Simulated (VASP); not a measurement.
Data:

```
Sn
1.0
    0.00000     3.32622     3.32622
    3.32622     0.00000     3.32622
    3.32622     3.32622     0.00000
Sn
2
Direct
  0.00000   0.00000   0.00000
  0.26503   0.26503   0.23497
```

Method: PBE GGA, VASP's PBE PAW potentials (set 64) (plane waves; VASP). Settings: 480 eV cut-off, 10×10×10 Γ-centred mesh, first-order Methfessel-Paxton smearing of 0.10 eV, potentials Sn_d.

Unless said otherwise, spin-orbit coupling is left out, though it shifts the bands of the heavy elements here.

Q: What does the run give for the energy per atom (σ→0), largest force, band gap (on the k-mesh) with the smallest direct gap where there is one?

A: 
The band gap (on the k-mesh) is none (metal, semimetal or under 0.01 eV) and the energy per atom (σ→0) comes out as -3.830 eV/atom. The largest force comes out as 0.02518 Ry/bohr.

The absolute energy has meaning only against runs of the same code, potentials and settings.

The compound is Sn in the diamond structure, grey tin, stable below 13 °C. This cell was strained or had an atom moved on purpose.
